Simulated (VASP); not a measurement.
# SnPt3 (Pm-3m) in VASP: further runs

The runs below take SnPt3 through electric field gradients, density of states, with PBEsol.

All numbers are computed with VASP 6.6.1; they aren't measurements. Logs are shortened: lines on timing, memory, paths and dates and some standing lists are left out, and cuts for length are marked.

## (1) The cell of the first run

The structure is cubic, space group Pm-3m (No. 221). The conventional cell has a = 4.007 Å, b = 4.007 Å, c = 4.007 Å, α = 90.00°, β = 90.00°, γ = 90.00°. Within 3.7 Å of Sn (site symmetry m-3m) lie 12 Pt at 2.83 Å. Pt (site symmetry 4/mmm) has 4 Sn at 2.83 Å and 8 Pt at 2.83 Å within 3.7 Å.

## (2) Electric field gradients, PBEsol

Contents of INCAR:

```
SYSTEM = SnPt3
ALGO = Normal
EDIFF = 1E-8
ENCUT = 520
GGA = PS
ISIF = 2
ISMEAR = -1
LASPH = .True.
LCHARG = .False.
LEFG = .True.
LREAL = .False.
LWAVE = .False.
NBANDS = 30
NELM = 80
PREC = Accurate
SIGMA = 0.05
```

Contents of KPOINTS:

```
k-points
0
Gamma
  9 9 9
  0 0 0
```

Contents of POSCAR:

```
SnPt3
1.0
    4.0066311527      0.0000000000      0.0000000000
    0.0000000000      4.0066311527      0.0000000000
    0.0000000000      0.0000000000      4.0066311527
Sn Pt
1 3
Direct
    0.0000000000      0.0000000000      0.0000000000
    0.0000000000      0.5000000000      0.5000000000
    0.5000000000      0.0000000000      0.5000000000
    0.5000000000      0.5000000000      0.0000000000
```

Potentials or basis: VASP PAW PBE potentials, release 64 (Sn_d, Pt).

Launch:

```bash
> cat potpaw_PBE.64/Sn_d/POTCAR potpaw_PBE.64/Pt/POTCAR > POTCAR
> mpirun -np 1 vasp_std > vasp.out
```

OUTCAR:

```text
SYSTEM = SnPt3
   EDIFF = 1E-8
   ENCUT = 520
   GGA = PS
   ISIF = 2
   ISMEAR = -1
   LASPH = .True.
   LREAL = .False.
   NELM = 80
   PREC = Accurate

 ion  position               nearest neighbor table
   1  0.000  0.000  0.000-   2 2.83   3 2.83   4 2.83   2 2.83   3 2.83   2 2.83   4 2.83   2 2.83
                             3 2.83   4 2.83   3 2.83   4 2.83
   2  0.000  0.500  0.500-   1 2.83   3 2.83   4 2.83   1 2.83   4 2.83   1 2.83   3 2.83   1 2.83
                             3 2.83   4 2.83   4 2.83   3 2.83
   3  0.500  0.000  0.500-   1 2.83   2 2.83   4 2.83   1 2.83   4 2.83   2 2.83   4 2.83   4 2.83
                             1 2.83   2 2.83   1 2.83   2 2.83
   4  0.500  0.500  0.000-   1 2.83   2 2.83   3 2.83   2 2.83   3 2.83   1 2.83   3 2.83   3 2.83
                             1 2.83   2 2.83   2 2.83   1 2.83

  LATTYP: Found a simple cubic cell.
 ALAT       =     4.0066311527

  Lattice vectors:

 A1 = (   4.0066311527,   0.0000000000,   0.0000000000)
 A2 = (   0.0000000000,   4.0066311527,   0.0000000000)
 A3 = (   0.0000000000,   0.0000000000,   4.0066311527)

Analysis of symmetry for initial positions (statically):
=====================================================================
 Subroutine PRICEL returns:
 Original cell was already a primitive cell.

 Routine SETGRP: Setting up the symmetry group for a
 simple cubic supercell.

 Subroutine GETGRP returns: Found 48 space group operations
 (whereof 48 operations were pure point group operations)
 out of a pool of 48 trial point group operations.

The static configuration has the point symmetry O_h .

Analysis of symmetry for dynamics (positions and initial velocities):
=====================================================================
 Subroutine PRICEL returns:
 Original cell was already a primitive cell.

 Routine SETGRP: Setting up the symmetry group for a
 simple cubic supercell.

 Subroutine GETGRP returns: Found 48 space group operations
 (whereof 48 operations were pure point group operations)
 out of a pool of 48 trial point group operations.

The dynamic configuration has the point symmetry O_h .

 Subroutine INISYM returns: Found 48 space group operations
 (whereof 48 operations are pure point group operations),
 and found     1 'primitive' translations

[... 142 lines left out ...]
  free energy    TOTEN  =       -26.73386690 eV

  energy without entropy =      -26.72418582  energy(sigma->0) =      -26.72902636

 E-fermi :  11.7389     XC(G=0): -13.2227

 val. band max:       11.7365652114   @ k =   0.4444   0.4444   0.3333
 cond. band min:      11.8046246001   @ k =   0.4444   0.4444   0.3333
 fundamental gap:      0.0680593887
 Fermi energy:        11.7388575153

 k-point     1 :       0.0000    0.0000    0.0000
  band No.  band energies     occupation
      1     -10.1560      2.00000
      2     -10.1560      2.00000
      3     -10.1401      2.00000
      4     -10.1401      2.00000
      5     -10.1401      2.00000
      6      -0.3072      2.00000
[... 781 lines left out ...]
     29      20.9768      0.00000
     30      21.3308      0.00000

 [... further k-points ...]

------------------------ aborting loop because EDIFF is reached ----------------------------------------

  FORCE on cell =-STRESS in cart. coord.  units (eV):
  Direction    XX          YY          ZZ          XY          YZ          ZX
  --------------------------------------------------------------------------------------
  -------------------------------------------------------------------------------------
  Total       -0.0507000     -0.0507000     -0.0507000      0.0000000     -0.0000000      0.0000000
  in kB       -1.2629336     -1.2629336     -1.2629336      0.0000000     -0.0000000      0.0000000
  external PRESSURE =      -1.2629336 kB  Pullay stress =       0.0000000 kB

 VOLUME and BASIS-vectors are now :
 -----------------------------------------------------------------------------
  energy-cutoff  :      520.00
  volume of cell :       64.32
      direct lattice vectors                 reciprocal lattice vectors
     4.006631153  0.000000000  0.000000000     0.249586239  0.000000000  0.000000000
     0.000000000  4.006631153  0.000000000     0.000000000  0.249586239  0.000000000
     0.000000000  0.000000000  4.006631153     0.000000000  0.000000000  0.249586239

 POSITION                                       TOTAL-FORCE (eV/Angst)
 -----------------------------------------------------------------------------------
      0.00000      0.00000      0.00000         0.000000      0.000000      0.000000
      0.00000      2.00332      2.00332         0.000000      0.000000      0.000000
      2.00332      0.00000      2.00332         0.000000      0.000000      0.000000
      2.00332      2.00332      0.00000         0.000000      0.000000      0.000000
 -----------------------------------------------------------------------------------
    total drift:                                0.000000      0.000000     -0.000000

  FREE ENERGIE OF THE ION-ELECTRON SYSTEM (eV)
  ---------------------------------------------------
  free  energy   TOTEN  =       -26.7338668983 eV

  energy  without entropy=      -26.7241858249  energy(sigma->0) =      -26.72902636

 Electric field gradients (V/A^2)
---------------------------------------------------------------------
 ion       V_xx      V_yy      V_zz      V_xy      V_xz      V_yz
---------------------------------------------------------------------
   1       0.000     0.000     0.000    -0.000     0.000    -0.000
   2    -141.785    70.892    70.892     0.000     0.000    -0.000
   3      70.892  -141.785    70.892     0.000     0.000    -0.000
   4      70.892    70.892  -141.785     0.000     0.000    -0.000
---------------------------------------------------------------------

 Electric field gradients after diagonalization (V/A^2)
 (convention: |V_zz| > |V_xx| > |V_yy|)
----------------------------------------------------------------------
 ion       V_xx      V_yy      V_zz     asymmetry (V_yy - V_xx)/ V_zz
----------------------------------------------------------------------
   1       0.000     0.000     0.000      -0.556
   2      70.892    70.892  -141.785       0.000
   3      70.892    70.892  -141.785       0.000
   4      70.892    70.892  -141.785       0.000
----------------------------------------------------------------------

           NMR quadrupolar parameters

 Cq : quadrupolar parameter    Cq=e*Q*V_zz/h
 eta: asymmetry parameters     (V_yy - V_xx)/ V_zz
 Q  : nuclear electric quadrupole moment in mb (millibarn)
----------------------------------------------------------------------
 ion       Cq(MHz)       eta       Q (mb)
----------------------------------------------------------------------
   1       0.000      -0.556       1.000
   2      -0.343       0.000       1.000
   3      -0.343       0.000       1.000
   4      -0.343       0.000       1.000
----------------------------------------------------------------------
```

OSZICAR:

```text
N       E                     dE             d eps       ncg     rms          rms(c)
DAV:   1     0.402936888610E+03    0.40294E+03   -0.20882E+04  2248   0.197E+03
DAV:   2     0.136259122488E+02   -0.38931E+03   -0.36722E+03  2228   0.523E+02
DAV:   3    -0.265980330962E+02   -0.40224E+02   -0.38669E+02  2334   0.130E+02
DAV:   4    -0.278360149746E+02   -0.12380E+01   -0.12344E+01  2420   0.229E+01
DAV:   5    -0.278705782768E+02   -0.34563E-01   -0.34560E-01  2606   0.408E+00    0.191E+01
DAV:   6    -0.268761558242E+02    0.99442E+00   -0.24510E+00  2346   0.104E+01    0.937E+00
DAV:   7    -0.267510214929E+02    0.12513E+00   -0.15950E-01  2778   0.438E+00    0.392E+00
DAV:   8    -0.267354862087E+02    0.15535E-01   -0.29854E-02  2850   0.133E+00    0.357E-01
DAV:   9    -0.267338551493E+02    0.16311E-02   -0.68476E-03  2696   0.943E-01    0.581E-02
DAV:  10    -0.267338663723E+02   -0.11223E-04   -0.18131E-04  2744   0.124E-01    0.179E-02
DAV:  11    -0.267338663540E+02    0.18344E-07   -0.10340E-05  2884   0.255E-02    0.614E-03
DAV:  12    -0.267338667996E+02   -0.44556E-06   -0.97695E-07  2410   0.792E-03    0.184E-03
DAV:  13    -0.267338668645E+02   -0.64899E-07   -0.40068E-08  2108   0.220E-03    0.599E-04
DAV:  14    -0.267338669045E+02   -0.39991E-07   -0.47497E-09  1380   0.827E-04    0.954E-05
DAV:  15    -0.267338668983E+02    0.61982E-08   -0.11844E-09  1260   0.314E-04
   1 F= -.26733867E+02 E0= -.26729026E+02  d E =-.968107E-02
```

Run time: 52 s. Hardware: 1 thread of AMD EPYC 7R43 (Zen 3), shared host; peak memory 0.17 GiB.

Results:

```
Free energy            : -26.7339 eV
Pressure               : -0.1 GPa
Band gap on the k mesh : zero (band 22 reaches 11.86 eV, above the bottom of band 23 at 11.45 eV)
```

Electric field gradients, principal values (V/Å²):
| atom | least | middle | greatest (by size) |
| --- | --- | --- | --- |
| 1 Sn | 0.000 | 0.000 | 0.000 |
| 2 Pt | 70.892 | 70.892 | -141.785 |
| 3 Pt | 70.892 | 70.892 | -141.785 |
| 4 Pt | 70.892 | 70.892 | -141.785 |

Caveat: without QUAD_EFG the Cq values of the log hold for a quadrupole moment of 1 mb, not for the nuclei; the PAW data sets were made with another functional, which shifts forces and pressure a little; spin-orbit coupling is left out, which moves the levels of the heavy elements.

## (3) Density of states, PBEsol

POSCAR is that of step 2.

Contents of INCAR.step1:

```
ALGO = Normal
EDIFF = 1E-7
ENCUT = 520
GGA = PS
ISIF = 2
ISMEAR = -1
LASPH = True
LCHARG = True
LMAXMIX = 4
LREAL = False
LWAVE = False
NBANDS = 30
NELM = 60
PREC = Accurate
SIGMA = 0.05
```

Contents of KPOINTS.step1:

```
k-points
0
Gamma
  9 9 9
```

Contents of INCAR.step2:

```
ALGO = Normal
EDIFF = 1E-7
ENCUT = 520
GGA = PS
ICHARG = 11
ISIF = 2
ISMEAR = -5
LASPH = True
LCHARG = False
LMAXMIX = 4
LORBIT = 11
LREAL = False
LWAVE = False
NEDOS = 2001
NELM = 60
PREC = Accurate
SIGMA = 0.05
```

Contents of KPOINTS.step2:

```
k-points
0
Gamma
  14 14 14
```

Potentials or basis: VASP PAW PBE potentials, release 64 (Sn_d, Pt).

Launch:

```bash
> cat potpaw_PBE.64/Sn_d/POTCAR potpaw_PBE.64/Pt/POTCAR > POTCAR
> cp INCAR.step1 INCAR
> cp KPOINTS.step1 KPOINTS
> mpirun -np 1 vasp_std > vasp.out
> cp INCAR.step2 INCAR
> cp KPOINTS.step2 KPOINTS
> mpirun -np 1 vasp_std > vasp.out
```

Run time: 2.2 min. Hardware: 1 thread of AMD EPYC 7R43 (Zen 3), shared host; peak memory 0.26 GiB.

It converged, with:

```
Valence electrons inside the program's atomic spheres : Sn 12.32; Pt 9.34
```

Levels at points of the mesh, in eV from the Fermi level:
```tsv
k point	band 20	band 21	band 22	band 23	band 24	band 25
(0.00, 0.00, 0.00)	-1.24	-0.42	0.13	0.13	0.13	2.90
(0.50, 0.00, 0.00)	-2.37	-1.13	0.13	1.79	3.89	3.89
(0.50, 0.50, 0.00)	-2.09	-1.91	-1.57	0.90	0.90	5.06
(0.50, 0.50, 0.50)	-2.10	-0.80	-0.33	-0.33	-0.33	0.90
```

Caveat: the PAW data sets were made with another functional, which shifts forces and pressure a little; spin-orbit coupling is left out, which moves the levels of the heavy elements; tetrahedron occupations give inexact forces and stress in metals.

## (4) Electric field gradients, PBEsol

Contents of INCAR:

```
SYSTEM = SnPt3
  PREC = Accurate
  ENCUT = 520
  EDIFF = 1E-8
  ISMEAR = -1
  SIGMA = 0.05
  LREAL = .False.
  LASPH = .True.
  NELM = 60
  ALGO = Normal
  ISIF = 2
  LWAVE = .False.
  LCHARG = .False.
  GGA = PS
  LEFG = .True.
  NBANDS = 30
```

Contents of KPOINTS:

```
Automatic mesh
0
Gamma
  9 9 9
  0 0 0
```

Contents of POSCAR:

```
SnPt3
1.0
    4.0066311526      0.0000000000      0.0000000000
    0.0000000000      4.0066311526      0.0000000000
    0.0000000000      0.0000000000      4.0066311526
Sn Pt
1 3
Direct
    0.0000000000      0.0000000000      0.0000000000
    0.0000000000      0.5000000000      0.5000000000
    0.5000000000      0.0000000000      0.5000000000
    0.5000000000      0.5000000000      0.0000000000
```

Potentials or basis: VASP PAW PBE potentials, release 64 (Sn_d, Pt).

Launch:

```bash
> cat potpaw_PBE.64/Sn_d/POTCAR potpaw_PBE.64/Pt/POTCAR > POTCAR
> mpirun -np 1 vasp_std > vasp.out
```

OUTCAR:

```text
SYSTEM = SnPt3
   PREC = Accurate
   ENCUT = 520
   EDIFF = 1E-8
   ISMEAR = -1
   LREAL = .False.
   LASPH = .True.
   NELM = 60
   ISIF = 2
   GGA = PS

 ion  position               nearest neighbor table
   1  0.000  0.000  0.000-   2 2.83   3 2.83   4 2.83   2 2.83   3 2.83   2 2.83   4 2.83   2 2.83
                             3 2.83   4 2.83   3 2.83   4 2.83
   2  0.000  0.500  0.500-   1 2.83   3 2.83   4 2.83   1 2.83   4 2.83   1 2.83   3 2.83   1 2.83
                             3 2.83   4 2.83   4 2.83   3 2.83
   3  0.500  0.000  0.500-   1 2.83   2 2.83   4 2.83   1 2.83   4 2.83   2 2.83   4 2.83   4 2.83
                             1 2.83   2 2.83   1 2.83   2 2.83
   4  0.500  0.500  0.000-   1 2.83   2 2.83   3 2.83   2 2.83   3 2.83   1 2.83   3 2.83   3 2.83
                             1 2.83   2 2.83   2 2.83   1 2.83
[... 1027 lines left out ...]
   1       0.000     0.000    -0.000    -0.000    -0.000     0.000
   2    -141.785    70.892    70.892     0.000    -0.000     0.000
   3      70.892  -141.785    70.892     0.000     0.000    -0.000
   4      70.892    70.892  -141.785     0.000     0.000    -0.000
---------------------------------------------------------------------

 Electric field gradients after diagonalization (V/A^2)
 (convention: |V_zz| > |V_xx| > |V_yy|)
----------------------------------------------------------------------
 ion       V_xx      V_yy      V_zz     asymmetry (V_yy - V_xx)/ V_zz
----------------------------------------------------------------------
   1      -0.000     0.000     0.000       0.274
   2      70.892    70.892  -141.785       0.000
   3      70.892    70.892  -141.785       0.000
   4      70.892    70.892  -141.785       0.000
----------------------------------------------------------------------

           NMR quadrupolar parameters

 Cq : quadrupolar parameter    Cq=e*Q*V_zz/h
 eta: asymmetry parameters     (V_yy - V_xx)/ V_zz
 Q  : nuclear electric quadrupole moment in mb (millibarn)
----------------------------------------------------------------------
 ion       Cq(MHz)       eta       Q (mb)
----------------------------------------------------------------------
   1       0.000       0.274       1.000
   2      -0.343       0.000       1.000
   3      -0.343       0.000       1.000
   4      -0.343       0.000       1.000
----------------------------------------------------------------------
```

stdout:

```text
POSCAR found type information on POSCAR SnPt
 POSCAR found :  2 types and       4 ions
 scaLAPACK will be used
 -----------------------------------------------------------------------------
|                                                                             |
|                                                                             |
|     You enforced a specific xc type in the INCAR file but a different       |
|     I HOPE YOU KNOW WHAT YOU ARE DOING!                                     |
|                                                                             |
 -----------------------------------------------------------------------------

 LDA part: xc-table for (Slater+PW92), standard interpolation
 POSCAR, INCAR and KPOINTS ok, starting setup
 FFT: planning ... GRIDC
 FFT: planning ... GRID_SOFT
 FFT: planning ... GRID
 WAVECAR not read
 entering main loop
ion   1

ion   2

ion   3

ion   4
```

Run time: 65 s. Hardware: 1 thread of Intel Xeon Platinum 8488C (Sapphire Rapids), shared host; peak memory 0.21 GiB.

Results:

```
Free energy            : -26.7339 eV
Pressure               : -0.1 GPa
Band gap on the k mesh : zero (band 22 reaches 11.86 eV, above the bottom of band 23 at 11.45 eV)
```

Electric field gradients, principal values (V/Å²):
```
atom   least  middle  greatest (by size)
1 Sn   0.000   0.000               0.000
2 Pt  70.892  70.892            -141.785
3 Pt  70.892  70.892            -141.785
4 Pt  70.892  70.892            -141.785
```

Caveat: without QUAD_EFG the Cq values of the log hold for a quadrupole moment of 1 mb, not for the nuclei; the PAW data sets were made with another functional, which shifts forces and pressure a little; spin-orbit coupling is left out, which moves the levels of the heavy elements.
